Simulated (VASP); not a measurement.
# Vacuum and the quasiparticle gap of a sheet of BP, part 2 of 5

How does the G0W0 gap of a single sheet of BP depend on the vacuum between its repeats?

VASP 6.6.1, plane waves and PAW; the level of theory is named at each step.

So far. Step 2 (Relaxation): At PBE, with these data sets, the largest force is down to 0.0088 eV/Å. The lattice constant was typed and isn't relaxed: the sheet is compressed, by 8.5 N/m.

### 3. Ground state

This step: PBE; plane waves and PAW (B_GW, P_GW) (VASP 6.6.1).

The orbitals come from a self-consistent PBE run with a tight EDIFF and a narrow smearing. KPOINTS_OPT adds the bands along a path, which shows whether the mesh holds the band edges.

INCAR

```
SYSTEM = BP
PREC = Accurate
ENCUT = 340
EDIFF = 1E-08
NELM = 100
ISMEAR = 0
SIGMA = 0.01
LREAL = .FALSE.
ALGO = Normal
GGA = PE
NBANDS = 10
LORBIT = 11
LWAVE = .TRUE.
LCHARG = .FALSE.
KPAR = 8
```

POSCAR

```
BP
1.0
    3.0907006461      0.0000000000      0.0000000000
   -1.5453503230      2.6766252750      0.0000000000
    0.0000000000      0.0000000000      8.0000000000
B P
1 1
Direct
    0.3333333333      0.6666666667      0.4996821141
    0.6666666667      0.3333333333      0.5003178859
```

KPOINTS

```
Automatic mesh
0
Gamma
9 9 1
0 0 0
```

KPOINTS_OPT

```
Line mode
12
Line-mode
Reciprocal
  0.00000000   0.00000000   0.00000000 GAMMA
  0.50000000   0.00000000   0.00000000 M

  0.50000000   0.00000000   0.00000000 M
  0.33333333   0.33333333   0.00000000 K

  0.33333333   0.33333333   0.00000000 K
  0.00000000   0.00000000   0.00000000 GAMMA

  0.00000000   0.00000000   0.00000000 GAMMA
  0.00000000   0.00000000   0.50000000 A

  0.00000000   0.00000000   0.50000000 A
  0.50000000   0.00000000   0.50000000 L

  0.50000000   0.00000000   0.50000000 L
  0.33333333   0.33333333   0.50000000 H

  0.33333333   0.33333333   0.50000000 H
  0.00000000   0.00000000   0.50000000 A

  0.50000000   0.00000000   0.50000000 L
  0.50000000   0.00000000   0.00000000 M

  0.33333333   0.33333333   0.00000000 K
  0.33333333   0.33333333   0.50000000 H
```

PAW data sets: B_GW and P_GW (PBE family, release 64).

Run with:

```bash
$ mpirun -np 8 vasp_std
```

The program printed:

```text
[banner, memory and clock lines left out]
running    8 mpi-ranks, on    1 nodes
 distrk:  each k-point on    1 cores,    8 groups
 distr:  one band on    1 cores,    1 groups

 POSCAR found type information on POSCAR B P
 POSCAR found :  2 types and       2 ions
 [... a notice as in an earlier step ...]

 LDA part: xc-table for (Slater+PW92), standard interpolation
 POSCAR, INCAR and KPOINTS ok, starting setup
 FFT: planning ... GRIDC
 FFT: planning ... GRID_SOFT
 FFT: planning ... GRID
 WAVECAR not read
 entering main loop
       N       E                     dE             d eps       ncg     rms          rms(c)
DAV:   1     0.246744638688E+02    0.24674E+02   -0.26817E+03   240   0.430E+02
DAV:   2    -0.111961900461E+02   -0.35871E+02   -0.33932E+02   332   0.130E+02
DAV:   3    -0.132376977871E+02   -0.20415E+01   -0.20367E+01   342   0.314E+01
DAV:   4    -0.132738495510E+02   -0.36152E-01   -0.36133E-01   386   0.420E+00
DAV:   5    -0.132745066468E+02   -0.65710E-03   -0.65700E-03   362   0.447E-01    0.552E+00
DAV:   6    -0.122048000004E+02    0.10697E+01   -0.34414E+00   380   0.959E+00    0.243E+00
DAV:   7    -0.120199493841E+02    0.18485E+00   -0.28317E-01   362   0.314E+00    0.104E+00
DAV:   8    -0.119683117275E+02    0.51638E-01   -0.10922E-01   344   0.176E+00    0.192E-01
DAV:   9    -0.119648781262E+02    0.34336E-02   -0.68128E-03   324   0.498E-01    0.874E-02
DAV:  10    -0.119655998674E+02   -0.72174E-03   -0.47910E-04   270   0.154E-01    0.688E-02
DAV:  11    -0.119676837222E+02   -0.20839E-02   -0.62883E-04   270   0.142E-01    0.128E-02
DAV:  12    -0.119677856626E+02   -0.10194E-03   -0.24590E-05   266   0.309E-02    0.753E-03
DAV:  13    -0.119678045540E+02   -0.18891E-04   -0.94857E-06   314   0.182E-02    0.173E-03
DAV:  14    -0.119678060344E+02   -0.14803E-05   -0.58179E-07   342   0.388E-03    0.542E-04
DAV:  15    -0.119678067293E+02   -0.69493E-06   -0.53312E-08   294   0.148E-03    0.184E-04
DAV:  16    -0.119678067623E+02   -0.32970E-07   -0.66828E-09   340   0.527E-04    0.510E-05
DAV:  17    -0.119678067722E+02   -0.99496E-08   -0.69023E-10   294   0.165E-04
   1 F= -.11967807E+02 E0= -.11967807E+02  d E =-.162404E-44
 Start KPOINTS_OPT (optional k-point list driver)
k-point batch [1-12\108]
       N       E                     dE             ncg
DAV:   1    -0.248539892267E+03   -0.17549E+04      240
DAV:   2    -0.635301059065E+03   -0.38676E+03      370
DAV:   3    -0.657258682942E+03   -0.21958E+02      306
DAV:   4    -0.657597293849E+03   -0.33861E+00      428
DAV:   5    -0.657598712382E+03   -0.14185E-02      292
DAV:   6    -0.657598759623E+03   -0.47241E-04      444
DAV:   7    -0.657598759721E+03   -0.97735E-07      308
DAV:   8    -0.657598759723E+03   -0.28990E-08      438
[...]
k-point batch [97-108\108]
       N       E                     dE             ncg
DAV:   1    -0.293692582583E+03   -0.36764E+04      240
DAV:   2    -0.670415209481E+03   -0.37672E+03      348
DAV:   3    -0.686606189560E+03   -0.16191E+02      470
DAV:   4    -0.686649980519E+03   -0.43791E-01      376
DAV:   5    -0.686650233700E+03   -0.25318E-03      448
DAV:   6    -0.686650234350E+03   -0.65004E-06      384
DAV:   7    -0.686650234354E+03   -0.45571E-08      454
 writing wavefunctions
```

Run time: 3.2 s. Hardware: 8 MPI ranks of Intel Xeon 6975P-C (Granite Rapids), shared host; peak memory 1.2 GiB.

Parts of OUTCAR (step 3):

```text
The static configuration has the point symmetry C_3v.

 Found     12 irreducible k-points:

   k-points           NKPTS =     12   k-points in BZ     NKDIM =     12   number of bands    NBANDS=     10

   dimension x,y,z NGX =    20 NGY =   20 NGZ =   48
   dimension x,y,z NGXF=    40 NGYF=   40 NGZF=   96

   ENCUT  =  340.0 eV  24.99 Ry    5.00 a.u.   4.65  4.65 12.03*2*pi/ulx,y,z

   NELECT =       8.0000    total number of electrons

 E-fermi :  -0.6908

 k-point     1 :       0.0000    0.0000    0.0000
  band No.  band energies     occupation
      1     -15.1276      2.00000
      2      -5.4662      2.00000
      3      -2.3980      2.00000
      4      -2.3980      2.00000
      5       2.4061      0.00000
      6       4.1842      0.00000
      7       4.1842      0.00000
      8       5.8855      0.00000
      9       5.9684      0.00000
    ...

 k-point     2 :       0.1111    0.0000    0.0000
  band No.  band energies     occupation
      1     -14.9228      2.00000
      2      -5.2429      2.00000
      3      -3.3210      2.00000
      4      -2.7814      2.00000
      5       2.6461      0.00000
      6       3.8959      0.00000
      7       5.0011      0.00000
      8       6.1132      0.00000
      9       6.5929      0.00000
    ...

  Total        4.3580218      4.3580218     -0.0736894      0.0000000      0.0000000     -0.0000000
  in kB      105.5031621    105.5031621     -1.7839432      0.0000000      0.0000000     -0.0000000
  external PRESSURE =      69.7407937 kB  Pullay stress =       0.0000000 kB

  energy-cutoff  :      340.00
  volume of cell :       66.18
      direct lattice vectors                 reciprocal lattice vectors
     3.090700646  0.000000000  0.000000000     0.323551231  0.186802391  0.000000000
    -1.545350323  2.676625275  0.000000000     0.000000000  0.373604781  0.000000000
     0.000000000  0.000000000  8.000000000     0.000000000  0.000000000  0.125000000

 POSITION                                       TOTAL-FORCE (eV/Angst)
 -----------------------------------------------------------------------------------
     -0.00000      1.78442      3.99746        -0.000000      0.000000      0.008363
      1.54535      0.89221      4.00254         0.000000     -0.000000     -0.008363
 -----------------------------------------------------------------------------------
    total drift:                                0.000000     -0.000000      0.000026

  FREE ENERGIE OF THE ION-ELECTRON SYSTEM (eV)
  ---------------------------------------------------
  free  energy   TOTEN  =       -11.9678067722 eV

  energy  without entropy=      -11.9678067722  energy(sigma->0) =      -11.96780677

 total charge
# of ion       s       p       d       tot
------------------------------------------
    1        0.702   1.309   0.000   2.011
    2        1.093   1.911   0.147   3.151
--------------------------------------------------
tot          1.795   3.220   0.147   5.162

[... 2 parts as in an earlier step ...]

[... 7 further parts left out ...]
```

Within 0.02 Å the cell has space group P-6m2; at a tight tolerance a small distortion makes it P3m1.

This step gave:

```yaml
free_energy_toten: -11.97 eV
fermi_energy: -0.6908 eV
least_gap_on_mesh_and_path: 0.7543 eV
least_direct_gap_on_mesh_and_path: 0.7558 eV
```

The highest empty bands on the path are converged less tightly, to about 0.1 eV. The electronic bands at the labelled points (eV, zero at the valence-band top; v1 is the highest filled band, c1 the lowest empty one):

```csv
point,v3,v2,v1,c1,c2,c3,c4
Γ,-4.68,-1.61,-1.61,3.19,4.97,4.97,6.67
0.45 of the way,-4.62,-3.76,-2.78,3.92,4.37,5.99,7.70
M,-8.79,-3.79,-1.23,1.36,3.19,7.74,8.60
0.45 of the way,-8.57,-5.10,-0.92,1.33,4.98,7.89,8.00
K,-8.19,-6.82,0.00,0.76,6.28,7.66,8.74
0.45 of the way,-5.78,-4.34,-2.93,4.37,5.05,5.62,7.45
Γ,-4.68,-1.61,-1.61,3.19,4.97,4.97,6.67
0.45 of the way,-4.68,-1.61,-1.61,3.41,4.97,4.97,5.56
A,-4.68,-1.61,-1.61,4.02,4.46,4.97,4.97
0.55 of the way,-5.52,-3.36,-3.07,3.77,4.97,5.55,6.00
L,-8.79,-3.79,-1.23,1.35,3.19,8.19,9.32
0.45 of the way,-8.57,-5.10,-0.92,1.32,4.98,7.79,8.37
H,-8.19,-6.82,0.00,0.75,6.24,7.73,8.80
0.55 of the way,-4.93,-3.66,-3.46,4.91,5.40,5.59,5.85
A,-4.68,-1.61,-1.61,4.02,4.46,4.97,4.97
jump to L,-8.79,-3.79,-1.23,1.35,3.19,8.19,9.32
0.45 of the way,-8.79,-3.79,-1.23,1.35,3.19,7.95,8.86
M,-8.79,-3.79,-1.23,1.36,3.19,7.74,8.60
jump to K,-8.19,-6.82,0.00,0.76,6.28,7.66,8.74
0.45 of the way,-8.19,-6.82,0.00,0.75,6.27,7.69,8.77
H,-8.19,-6.82,0.00,0.75,6.24,7.73,8.80
```

The electronic bands as a text plot (rows in eV, shown from -8.0 to 5.0 only):

```
    4.7 |+++ +              +++++++++++ +             +++++
    4.2 |   + +    +       +       +++++     +       +  +++
    3.6 | ++++++  +       +  ++   +     ++          +
    3.1 |+     +++             +++       ++++              +++
    2.5 |                +                         +
    2.0 |               +                 +
    1.5 |       +++++                      +++++           +++
    0.9 |            +++                        +++           +++
    0.4 |
   -0.2 |             **                        ***           ***
   -0.7 |           **                        **
   -1.2 |       ****    *                  ***             ***
   -1.8 |**              *    ********    *        *     **
   -2.3 | ***  *          *  **      **  *          *   **
   -2.9 |  * **            *           **            * *
   -3.4 |    ***            **          ***           * *
   -3.9 |   *   ***                   **   **          *   ***
   -4.5 |***       *       * ********* *     *       *  ***
   -5.0 |                 * *                 *     * *
   -5.6 |    *      *    * *            *          * *
   -6.1 |            *  *                      *
   -6.6 |     *       **  *                     *** *         ***
   -7.2 |      *         *               *         *
   -7.7 |               *                 *
         Γ       M    K         Γ  A        L    H        A|LM|KH
```

The cell has a gap of 0.754 eV on mesh and path; the in-plane stress times the cell height is +8.4 N/m (compression positive), so the typed lattice constant isn't this level's equilibrium.

### 4. Empty bands, box 8 Å

ALGO = Exact makes the empty bands from the converged ground state in one step. LOPTICS writes the k-derivatives of the orbitals (WAVEDER), which give the long-wavelength limit of the screening.

INCAR

```
SYSTEM = BP
PREC = Accurate
ENCUT = 340
ISMEAR = 0
SIGMA = 0.01
LREAL = .FALSE.
GGA = PE
NBANDS = 136
ALGO = Exact
NELM = 1
LWAVE = .TRUE.
LCHARG = .FALSE.
LOPTICS = .TRUE.
NEDOS = 1000
CSHIFT = 0.1
```

POSCAR is that of step 3.

KPOINTS is that of step 3.

Run with:

```bash
$ mpirun -np 8 vasp_std
```

The program printed:

```text
[banner, memory and clock lines left out]
running    8 mpi-ranks, on    1 nodes
 distrk:  each k-point on    8 cores,    1 groups
 distr:  one band on    1 cores,    8 groups

 POSCAR found type information on POSCAR B P
 POSCAR found :  2 types and       2 ions
 [... a notice as in an earlier step ...]

 LDA part: xc-table for (Slater+PW92), standard interpolation
 found WAVECAR, reading the header
  number of bands has changed, file:    10 present:   136
  trying to continue reading WAVECAR, but it might fail
 POSCAR, INCAR and KPOINTS ok, starting setup
 FFT: planning ... GRIDC
 FFT: planning ... GRID_SOFT
 FFT: planning ... GRID
 reading WAVECAR
 random initialization beyond band           10
 the WAVECAR file was read successfully
 initial charge from wavefunction
 entering main loop
       N       E                     dE             d eps       ncg     rms          rms(c)
DIA:   1    -0.119678067751E+02   -0.11968E+02    0.00000E+00     0   0.000E+00
   1 F= -.11967807E+02 E0= -.11967807E+02  d E =-.163927E-66
 writing wavefunctions
 optical routines
 imaginary and real dielectric function
 recalculating local potential from charge density
 direction            1
 direction            2
 direction            3
```

Elapsed: 3.4 s, on 8 MPI ranks; peak memory 1.1 GiB; 23 s of CPU time.

OUTCAR, selected parts (step 4):

```text
The static configuration has the point symmetry C_3v.

 Found     12 irreducible k-points:

   k-points           NKPTS =     12   k-points in BZ     NKDIM =     12   number of bands    NBANDS=    136

   NELECT =       8.0000    total number of electrons

 E-fermi :  -0.6675

 k-point     1 :       0.0000    0.0000    0.0000
  band No.  band energies     occupation
      1     -15.1275      2.00000
      2      -5.4662      2.00000
      3      -2.3980      2.00000
      4      -2.3980      2.00000
      5       2.4062      0.00000
      6       4.1842      0.00000
      7       4.1842      0.00000
      8       5.8855      0.00000
      9       5.9685      0.00000
    ...

 k-point     2 :       0.1111    0.0000    0.0000
  band No.  band energies     occupation
      1     -14.9228      2.00000
      2      -5.2429      2.00000
      3      -3.3210      2.00000
      4      -2.7814      2.00000
      5       2.6462      0.00000
      6       3.8960      0.00000
      7       5.0011      0.00000
      8       6.1132      0.00000
      9       6.5931      0.00000
    ...

  Total        4.3580213      4.3580213     -0.0737451      0.0000000      0.0000000     -0.0000000
  in kB      105.5031504    105.5031504     -1.7852931      0.0000000      0.0000000     -0.0000000
  external PRESSURE =      69.7403359 kB  Pullay stress =       0.0000000 kB

 POSITION                                       TOTAL-FORCE (eV/Angst)
 -----------------------------------------------------------------------------------
     -0.00000      1.78442      3.99746        -0.000000      0.000000      0.008362
      1.54535      0.89221      4.00254         0.000000     -0.000000     -0.008362
 -----------------------------------------------------------------------------------
    total drift:                                0.000000     -0.000000      0.000023

  FREE ENERGIE OF THE ION-ELECTRON SYSTEM (eV)
  ---------------------------------------------------
  free  energy   TOTEN  =       -11.9678067751 eV

  energy  without entropy=      -11.9678067751  energy(sigma->0) =      -11.96780678

 plasma frequency squared (from intraband transitions) (eV^2)
  --------------------------------------------------------------------------------------
       0.000       0.000       0.000
       0.000       0.000      -0.000
       0.000      -0.000       0.000

[... 7 parts as in an earlier step ...]

[... 5 further parts left out ...]
```

The gap is read on the k-mesh alone, so it is an upper bound where the band edges lie off the mesh.

This step gave:

```yaml
gap_on_the_k_mesh: 0.7563 eV
least_direct_gap_on_the_k_mesh: 0.7563 eV
```

WAVECAR now holds 136 bands for 8 electrons.

[end of part 2 of 5]

[Lines on the potential files, build, host, timing and source positions are cut from VASP's logs without a mark.]

[Logs are printed without paths, hosts, clocks, repeated set-up lines and the standing remarks that a program may print on its own settings, such as how far it seeks lower states.]

[Hosts, paths, dates, database ids (printed as entryN), source tags and the programs' standing remarks are cut or masked in the printed files.]

[Pressures printed for these runs are not shown converged in the cutoff: they can be off by several GPa and have the wrong sign.]

[In band tables of VASP the shares of atoms and orbitals are scaled to a sum of 1 inside the atoms' spheres.]
